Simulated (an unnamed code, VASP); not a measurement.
# Hf4N (N/Hf(0001)) in two plane-wave programs, part 2 of 2

Wanted: the spread between two codes on one cell, functional and k mesh. Of the first pair: The structure shown is the start of the unnamed-code relaxation below; VASP solves that cell, so the two are compared at the walk's first step.

VASP 6.6.1 and the unnamed code.

So far. Step 4 (Comparison): The forces differ by 14 meV/Å r.m.s., which is 0.7 % of the r.m.s. force of 1.940 eV/Å (both taken over all components). Where the cell holds vacuum, a pressure given here is an average over it and none of the material.

## Step 5: unnamed code: relaxation, PBE

This run makes the geometry at which the two programs are then compared.

The structure compared here is the end of the unnamed-code relaxation.

This is the run of step 2 again, met here at its other cell.

## Step 6: VASP: single point, PBE, relaxed atoms in a fixed cell, pair 2

The same cell, functional, mesh and smearing now go to VASP, with its own data sets.

INCAR

```
SYSTEM = Hf4N
PREC = Accurate
ENCUT = 520
EDIFF = 1E-06
NELM = 120
ISMEAR = -1
SIGMA = 0.1
LREAL = .FALSE.
ALGO = Normal
GGA = PE
NBANDS = 28
LASPH = .TRUE.
LORBIT = 11
LWAVE = .FALSE.
LCHARG = .FALSE.
ISIF = 2
LDIPOL = .TRUE.
IDIPOL = 3
DIPOL = 0.5 0.5 0.51
LVHAR = .TRUE.
GGA_COMPAT = .FALSE.
NELMDL = -8
KPAR = 4
```

POSCAR

```
Hf4N
1.0
    3.2000000000      0.0000000000      0.0000000000
    1.6000000000      2.7712812921      0.0000000000
    0.0000000000      0.0000000000     27.2842316575
Hf N
4 1
Direct
    0.6666666666      0.6666666666      0.3298608556
    1.0000000000      1.0000000000      0.4226323887
    0.6666666666      0.6666666666      0.5139098998
    1.0000000000      1.0000000000      0.6213370728
    0.3333333333      0.3333333333      0.6488338279
```

KPOINTS

```
Automatic mesh
0
Gamma
12 12 1
0 0 0
```

The projector-augmented-wave data sets are Hf_pv and N (PBE family, release 64).

On the command line:

```sh
> mpirun -np 4 vasp_std
```

Numbers of over 12 decimals in the logs are rounded to 6 here.

What it wrote:

```text
[... set-up lines as in an earlier step ...]
 entering main loop
       N       E                     dE             d eps       ncg     rms          rms(c)
DAV:   1     0.193148135927E+03    0.19315E+03   -0.24515E+04  1440   0.133E+03
DAV:   2    -0.363635054944E+02   -0.22951E+03   -0.22407E+03  1336   0.299E+02
DAV:   3    -0.542822315491E+02   -0.17919E+02   -0.17404E+02  1284   0.631E+01
DAV:   4    -0.552331550981E+02   -0.95092E+00   -0.93462E+00  1560   0.133E+01
[...]
DAV:  95    -0.488393817663E+02   -0.44656E-05   -0.27717E-07   672   0.274E-03    0.599E-03
DAV:  96    -0.488393829879E+02   -0.12216E-05   -0.22114E-07   624   0.169E-03    0.324E-03
DAV:  97    -0.488393837733E+02   -0.78544E-06   -0.66697E-08   612   0.988E-04
   1 F= -.48839384E+02 E0= -.48759729E+02  d E =-.159309E+00
```

From OUTCAR (step 6):

```text
  Total        2.3535614      2.3535614     -1.3296152      0.0000000      0.0000000      0.0000000
  in kB       15.5845333     15.5845333     -8.8042879      0.0000000      0.0000000      0.0000000
  external PRESSURE =       7.4549262 kB  Pullay stress =       0.0000000 kB

 POSITION                                       TOTAL-FORCE (eV/Angst)
 -----------------------------------------------------------------------------------
      3.20000      1.84752      9.00000        -0.000000      0.000000      0.478083
      0.00000      0.00000     11.53120        -0.000000      0.000000     -0.452032
      3.20000      1.84752     14.02164         0.000000      0.000000     -0.032521
      0.00000      0.00000     16.95270        -0.000000      0.000000      0.071463
      1.60000      0.92376     17.70293         0.000000     -0.000000     -0.064993
 -----------------------------------------------------------------------------------
    total drift:                                0.000000      0.000000      0.000400

  FREE ENERGIE OF THE ION-ELECTRON SYSTEM (eV)
  ---------------------------------------------------
  free  energy   TOTEN  =       -48.8393837733 eV

  energy  without entropy=      -48.6800744386  energy(sigma->0) =      -48.75972911

[... 2 parts as in an earlier step ...]

[... 1 further part left out ...]
[key lines of the parts left out:]
E-fermi :  -1.0063
```

## Step 7: Side by side

What differs besides the data sets and the points named for the pairs above, as far as they apply: the data sets hold 109 valence electrons in the unnamed code (on its default PAW (the set named soft_2) files) and 45 in VASP. Total energies have different zeros and are not compared.

The two programs side by side:

| quantity | unnamed code | VASP | difference |
| --- | --- | --- | --- |
| work function, lower of the two faces (eV) | 4.39 | 4.39 | 0.00 |
| work function, higher of the two faces (eV) | 5.44 | 5.48 | -0.04 |

Forces (eV/Å; atoms numbered as in POSCAR):

| atom | unnamed code x, y, z | VASP x, y, z |
| --- | --- | --- |
| Hf1 | 0.000, 0.000, 0.441 | 0.000, 0.000, 0.478 |
| Hf2 | 0.000, 0.000, -0.444 | 0.000, 0.000, -0.452 |
| Hf3 | 0.000, 0.000, 0.003 | 0.000, 0.000, -0.033 |
| Hf4 | 0.000, 0.000, 0.006 | 0.000, 0.000, 0.071 |
| N5 | 0.000, 0.000, -0.005 | 0.000, 0.000, -0.065 |

The forces differ by 27 meV/Å r.m.s., which is 15.5 % of the r.m.s. force of 0.172 eV/Å (both taken over all components). Where the cell holds vacuum, a pressure given here is an average over it and none of the material.

## Step 8: What the set-up changes

Further runs change the set-up of one program: the unnamed code's method, potentials or start, or VASP's data sets, cutoff or form of LDA. The table gives the unnamed code less VASP for each quantity, since a change that brings one quantity closer may part another.

| run | r.m.s. force difference (meV/Å) | work function, lower of the two faces (eV) | work function, higher of the two faces (eV) |
| --- | --- | --- | --- |
| as above | 27 | -0.0015 | -0.038 |
| VASP with the data sets Hf_sv and N | 12 | -0.0014 | -0.038 |

## Step 9: unnamed code: relaxation, PBE

This run makes the geometry at which the two programs are then compared. This pair takes another composition, Hf16N, with 17 atoms.

The structure compared here is the end of the unnamed-code relaxation.

input.yaml

```yaml
crystal:
  lattice:
    - [6.4, 0.0, 0.0]
    - [3.2, 5.5425625842, 0.0]
    - [0.0, 0.0, 27.2842316575]
  atoms:
    - { symbol: Hf, position: [0.3333333333, 0.3333333333, 0.3298608556] }
    - { symbol: Hf, position: [0.0, 0.0, 0.4226323887] }
    - { symbol: Hf, position: [0.3333333333, 0.3333333333, 0.5193772081] }
    - { symbol: Hf, position: [0.0, 0.0, 0.6065853916] }
    - { symbol: Hf, position: [0.3333333333, 0.8333333333, 0.3298608556] }
    - { symbol: Hf, position: [0.0, 0.5, 0.4226323887] }
    - { symbol: Hf, position: [0.3333333333, 0.8333333333, 0.5193772081] }
    - { symbol: Hf, position: [0.0, 0.5, 0.6065853916] }
    - { symbol: Hf, position: [0.8333333333, 0.3333333333, 0.3298608556] }
    - { symbol: Hf, position: [0.5, 0.0, 0.4226323887] }
    - { symbol: Hf, position: [0.8333333333, 0.3333333333, 0.5193772081] }
    - { symbol: Hf, position: [0.5, 0.0, 0.6065853916] }
    - { symbol: Hf, position: [0.8333333333, 0.8333333333, 0.3298608556] }
    - { symbol: Hf, position: [0.5, 0.5, 0.4226323887] }
    - { symbol: Hf, position: [0.8333333333, 0.8333333333, 0.5193772081] }
    - { symbol: Hf, position: [0.5, 0.5, 0.6065853916] }
    - { symbol: "N", position: [0.1666666667, 0.1666666667, 0.6701391444] }
kpoints:
  mp_grid: { grid: [6, 6, 1] }
hamiltonian:
  xc: pbe
scf:
  occupations: { method: fermi_dirac, width: 0.1 }
  convergence: { dr2_threshold: 1.0e-08 }
efield:
  axis: 3
  dipole_correction: true
  ramp_position: 0.97
  ramp_width: 0.06
relax:
  f_tol: 0.02
  max_steps: 60
  constraints: [{ sites: [0, 1, 4, 5, 8, 9, 12, 13] }]
output:
  dos: { projected: true, e_range: [-8, 4] }
  write_potential: true
  write_density: true
  volumetric_format: npy
  elf: true
```

On the command line:

```sh
> dft run input.yaml --threads 4 --pin off --max-ram 16384MiB --backend cpu --events-out ev --progress --plain --runs-dir out
```

What it wrote:

```text
[...]
Crystal: 17 atoms, lattice volume = 967.837 Å³
Basis set: ecut = 420 eV, 18967 PW (Γ), exchange–correlation on 90×90×384 points (8 copies of the dense FFT grid, shifted against one another)
Bands: 253, of which v1, the nominal top of the filled ones, is band 211 counted from 1 (210 counted from 0)
Symmetry: 6 space group operations
[...]
k-points: 7 of 36 (time reversal used)
[...]
- { symbol: Hf, position: [0.00200097, 0.00200097, 0.611252] }
    - { symbol: Hf, position: [0.333333, 0.833333, 0.329861] }
    - { symbol: Hf, position: [0.0, 0.500000, 0.422632] }
    - { symbol: Hf, position: [0.331816, 0.836367, 0.518203] }
    - { symbol: Hf, position: [0.00200097, 0.495998, 0.611252] }
[...]
- { symbol: Hf, position: [0.833333, 0.833333, 0.329861] }
    - { symbol: Hf, position: [0.500000, 0.500000, 0.422632] }
    - { symbol: Hf, position: [0.833333, 0.833333, 0.518459] }
    - { symbol: Hf, position: [0.500000, 0.500000, 0.604011] }
    - { symbol: N, position: [0.166667, 0.166667, 0.643867] }
```

Elapsed: 8.8 min, on 4 threads of Arm Neoverse V1, shared host; peak memory 5.4 GiB.

## Step 10: VASP: single point, PBE, relaxed atoms in a fixed cell, pair 3

The same cell, functional, mesh and smearing now go to VASP, with its own data sets.

Edit INCAR of step 6 so:

```diff
@@ -1,2 +1,2 @@
-SYSTEM = Hf4N
+SYSTEM = Hf16N
 PREC = Accurate
@@ -10,3 +10,3 @@
 GGA = PE
-NBANDS = 28
+NBANDS = 102
 LASPH = .TRUE.
@@ -18,3 +18,3 @@
 IDIPOL = 3
-DIPOL = 0.5 0.5 0.51
+DIPOL = 0.5 0.5 0.481
 LVHAR = .TRUE.
```

POSCAR

```
Hf16N
1.0
    6.4000000000      0.0000000000      0.0000000000
    3.2000000000      5.5425625842      0.0000000000
    0.0000000000      0.0000000000     27.2842316575
Hf N
16 1
Direct
    0.3333333334      0.3333333334      0.3298608556
    0.0000000000      0.0000000000      0.4226323887
    0.3318162663      0.3318162663      0.5182028508
    0.0020009689      0.0020009689      0.6112523012
    0.3333333334      0.8333333334      0.3298608556
    0.0000000000      0.5000000000      0.4226323887
    0.3318162663      0.8363674674      0.5182028508
    0.0020009689      0.4959980624      0.6112523012
    0.8333333334      0.3333333334      0.3298608556
    0.5000000000      0.0000000000      0.4226323887
    0.8363674674      0.3318162663      0.5182028508
    0.4959980624      0.0020009689      0.6112523012
    0.8333333334      0.8333333334      0.3298608556
    0.5000000000      0.5000000000      0.4226323887
    0.8333333334      0.8333333334      0.5184593719
    0.5000000000      0.5000000000      0.6040114922
    0.1666666667      0.1666666667      0.6438673797
```

KPOINTS

```
Automatic mesh
0
Gamma
6 6 1
0 0 0
```

On the command line:

```sh
> mpirun -np 4 vasp_std
```

What it wrote:

```text
[banner, memory and clock lines left out]
running    4 mpi-ranks, on    1 nodes
[...]
|                                                                             |
|               ----> ADVICE to this user running VASP <----                  |
|                                                                             |
|     You have a (more or less) 'large supercell' and for larger cells it     |
|     might be more efficient to use real-space projection operators.         |
|     Therefore, try LREAL= Auto in the INCAR file.                           |
|     Mind: For very accurate calculation, you might also keep the            |
|     reciprocal projection scheme (i.e. LREAL=.FALSE.).                      |
|                                                                             |

 LDA part: xc-table for (Slater+PW92), standard interpolation
 POSCAR, INCAR and KPOINTS ok, starting setup
[...]
entering main loop
       N       E                     dE             d eps       ncg     rms          rms(c)
DAV:   1     0.772734181895E+03    0.77273E+03   -0.88871E+04  1892   0.135E+03
DAV:   2    -0.102578045625E+03   -0.87531E+03   -0.84753E+03  1706   0.320E+02
DAV:   3    -0.174714450204E+03   -0.72136E+02   -0.69622E+02  1808   0.629E+01
DAV:   4    -0.178433710526E+03   -0.37193E+01   -0.35892E+01  1928   0.127E+01
[...]
DAV:  67    -0.162611589813E+03   -0.54627E-05   -0.13416E-06   960   0.369E-03    0.253E-02
DAV:  68    -0.162611592544E+03   -0.27315E-05   -0.11066E-06  1080   0.221E-03    0.204E-02
DAV:  69    -0.162611592711E+03   -0.16723E-06   -0.35332E-07   936   0.172E-03
   1 F= -.16261159E+03 E0= -.16224898E+03  d E =-.725231E+00
```

OUTCAR, selected parts (step 10):

```text
  Total       -4.8937988     -4.8937988     -7.2999147      0.0000000     -0.0000000      0.0000000
  in kB       -8.1012939     -8.1012939    -12.0844270      0.0000000     -0.0000000      0.0000000
  external PRESSURE =      -9.4290049 kB  Pullay stress =       0.0000000 kB

 POSITION                                       TOTAL-FORCE (eV/Angst)
 -----------------------------------------------------------------------------------
      3.20000      1.84752      9.00000         0.015712      0.009071      0.659340
      0.00000      0.00000     11.53120        -0.067747     -0.039113     -0.558540
      3.18544      1.83911     14.13877         0.004872      0.002813      0.016986
      0.01921      0.01109     16.67755         0.062466      0.036065     -0.005117
      4.80000      4.61880      9.00000         0.000000     -0.018143      0.659340
      1.60000      2.77128     11.53120         0.000000      0.078227     -0.558540
      4.80000      4.63562     14.13877        -0.000000     -0.005625      0.016986
      1.60000      2.74910     16.67755        -0.000000     -0.072129     -0.005117
      6.40000      1.84752      9.00000        -0.015712      0.009071      0.659340
      3.20000      0.00000     11.53120         0.067747     -0.039113     -0.558540
      6.41456      1.83911     14.13877        -0.004872      0.002813      0.016986
      3.18079      0.01109     16.67755        -0.062466      0.036065     -0.005117
      8.00000      4.61880      9.00000        -0.000000     -0.000000      0.651240
      4.80000      2.77128     11.53120        -0.000000     -0.000000     -0.870466
[...]
-----------------------------------------------------------------------------------
    total drift:                               -0.000000     -0.000000      0.000036

  FREE ENERGIE OF THE ION-ELECTRON SYSTEM (eV)
  ---------------------------------------------------
  free  energy   TOTEN  =      -162.6115927113 eV

  energy  without entropy=     -161.8863620940  energy(sigma->0) =     -162.24897740

[... 3 further parts left out ...]
[key lines of the parts left out:]
E-fermi :  -0.8002
```

## Step 11: Side by side

What differs besides the data sets and the points named for the pairs above, as far as they apply: the data sets hold 421 valence electrons in the unnamed code (on its default PAW (the set named soft_2) files) and 165 in VASP. Total energies have different zeros and are not compared.

The two programs side by side:

| quantity | unnamed code | VASP | difference |
| --- | --- | --- | --- |
| work function, lower of the two faces (eV) | 4.37 | 4.37 | 0.00 |
| work function, higher of the two faces (eV) | 4.40 | 4.41 | 0.00 |

Forces on 10 of the 17 atoms, those with the largest forces and the largest differences (eV/Å; atoms numbered as in POSCAR):

| atom | unnamed code x, y, z | VASP x, y, z |
| --- | --- | --- |
| Hf1 | 0.016, 0.009, 0.622 | 0.016, 0.009, 0.659 |
| Hf2 | -0.068, -0.039, -0.543 | -0.068, -0.039, -0.559 |
| Hf4 | 0.002, 0.001, -0.001 | 0.062, 0.036, -0.005 |
| Hf5 | 0.000, -0.018, 0.622 | 0.000, -0.018, 0.659 |
| Hf9 | -0.016, 0.009, 0.622 | -0.016, 0.009, 0.659 |
| Hf10 | 0.068, -0.039, -0.543 | 0.068, -0.039, -0.559 |
| Hf12 | -0.002, 0.001, -0.001 | -0.062, 0.036, -0.005 |
| Hf13 | 0.000, 0.000, 0.614 | 0.000, 0.000, 0.651 |
| Hf14 | 0.000, 0.000, -0.852 | 0.000, 0.000, -0.870 |
| N17 | 0.000, 0.000, 0.000 | 0.000, 0.000, -0.070 |

The forces differ by 24 meV/Å r.m.s., which is 9.1 % of the r.m.s. force of 0.261 eV/Å (both taken over all components). VASP's last cycles still show a density residual of 2e-03, so its state may not be settled. Where the cell holds vacuum, a pressure given here is an average over it and none of the material.

## Step 12: What came out

* r.m.s. force difference (single point, PBE, start cell, pair 1): 0.74 % of the r.m.s. force
* r.m.s. force difference (single point, PBE, relaxed atoms in a fixed cell, pair 2): 27 meV/Å
* r.m.s. force difference (single point, PBE, relaxed atoms in a fixed cell, pair 3): 9.1 % of the r.m.s. force

In words: The r.m.s. force difference is 9.1 % of the r.m.s. force (single point, PBE, relaxed atoms in a fixed cell, pair 3), beyond the 3 % picked in this series as the mark of a large difference. The data sets hold unlike numbers of valence electrons (109 in the unnamed code and 45 in VASP and 421 in the unnamed code and 165 in VASP), so part of the differences may come from the potentials. Single point, PBE, relaxed atoms in a fixed cell, pair 2, VASP with the data sets Hf_sv and N: r.m.s. force difference goes from 27 to 12 meV/Å. What causes the difference of the single point, PBE, relaxed atoms in a fixed cell, pair 3 pair stays open here. 1 further pair of this series is not shown here. How closely two codes agree says nothing of how well the functional describes the real material.

[Lines on the potential files, build, host, timing and source positions are cut from VASP's logs without a mark.]

[Logs are printed without paths, hosts, clocks, repeated set-up lines and the standing remarks that a program may print on its own settings, such as how far it seeks lower states.]

[Hosts, paths, dates, database ids (printed as entryN), source tags and the programs' standing remarks are cut or masked in the printed files.]

[VASP runs that did not converge can be left out without a line of their own.]
